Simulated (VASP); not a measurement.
VASP runs on GaAs (space group P6_3/mmc) share one base input (PBE GGA, plane waves, VASP's PBE PAW potentials (set 64)) and change the settings named in each case.

### KPOINTS
```
Automatic mesh
0
Gamma
7 7 5
0 0 0
```

INCAR:
```
! general
SYSTEM  = GaAs
PREC    = Accurate
ENCUT   = 300   ! plane-wave cut-off (eV)
LREAL   = F   ! projection in real space or not
LASPH   = T   ! aspherical one-centre terms

! electronic loop
EDIFF   = 1E-6   ! SCF stop (eV)
NELM    = 100   ! most electronic steps
ALGO    = Normal   ! blocked Davidson
LMAXMIX = 4   ! l cut-off of mixed one-centre charges

! smearing
ISMEAR  = -1   ! Fermi-Dirac
SIGMA   = 0.1   ! width (eV)

! functional
GGA     = PE   ! PBE

! ions
ISIF    = 2

! output
LWAVE   = F
LCHARG  = F
```

**POSCAR**
```
GaAs
5.3809980
  0.7174860500   0.0000000000   0.0000000000
 -0.3587431179   0.6213611304   0.0000000000
  0.0000000000   0.0000000000   1.0000000000
Ga As
2 2
Cartesian
  0.0000000000   0.0000000000   0.0000000000
  0.0000000000   0.0000000000   0.5000000000
 -0.0000004207   0.4142409607   0.2500000000
  0.3587433528   0.2071201697   0.7500000000
```

POTCAR, in this order: Ga_d As (PBE.64 set). Program: vasp_std.

```csv
change,E(σ→0) (eV/atom),pressure (GPa),−TS (eV)
base run,-3.5984,15.00,-0.0524
"GGA removed, POTCAR Ga_d As (LDA.64 set)",-4.4000,[?],-0.0542
"GGA_COMPAT = .FALSE., LNONCOLLINEAR = .TRUE., LSORBIT = .TRUE., MAGMOM = 0.0 0.0 0.0 0.0 0.0 0.0 0.0 0.0 0.0 0.0 0.0 0.0, program vasp_ncl",-3.6079,15.03,-0.0522
KPOINTS 6×6×4 Γ-centred mesh,-3.6115,15.19,-0.0442
```

One entry is withheld; supply it.

- GGA removed, POTCAR Ga_d As (LDA.64 set), pressure (GPa): 8.10

Energies of different potentials or functionals have different zeros.  At 300 eV the pressure can carry a Pulay error. The k-mesh is not converged for this metallic cell: the change of mesh moves the energy by more than spin–orbit coupling does, and −TS by more than the change to LDA does, so these small shifts are not to be trusted.

Left out are runs that ran out of time, are held back, or changed the cell or the kind of run, fixed moments of cells without a moment, rows past the twelfth, gaps on odd meshes, pressures of charged cells and columns that move by less than the noise.

The structure was generated: GaAs was put into an ordered model structure, which need not be its known phase. The cell was not relaxed at this level.
